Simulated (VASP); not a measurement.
HgI$_{2}$ (space group Cmc2_1): computed properties

Method: PBEsol GGA, VASP's PBE PAW potentials (set 64) (plane waves; VASP 6.6.1).

* **space group**: Cmc2_1 (36)
* **cell**: a = 4.672 Å, b = 7.368 Å, c = 13.404 Å, α = 90.00°, β = 90.00°, γ = 90.00°
* **volume per atom**: 38.45 Å³/atom
* **band gap (over mesh and band path)**: 1.72 eV
* **smallest direct gap (over mesh and band path)**: 1.93 eV
* **band-edge character**: indirect, Γ-Y at 0.43 to Y
* **density**: 6.54 g/cm³

```
HgI2
1.0
    2.33609    -3.68378     0.00000
    2.33609     3.68378     0.00000
    0.00000     0.00000    13.40402
Hg I
2 4
Direct
  0.65452   0.34548   0.00154
  0.34548   0.65452   0.50154
  0.61534   0.38466   0.63439
  0.38466   0.61534   0.13439
  0.07793   0.92207   0.36736
  0.92207   0.07793   0.86736
```

Without a dispersion term in the relaxation, distances and binding between the weakly bound layers, chains or molecules are unreliable, and so is what depends on them. Unless said otherwise, spin-orbit coupling is left out, though it shifts the bands of the heavy elements here.

The structure comes from a computed database's HgI2 entry (Cmc2_1); how it stands against other phases isn't given here. It was relaxed first, which changed the volume by -11 %. Symmetry was kept, so distortions that lower it aren't found.
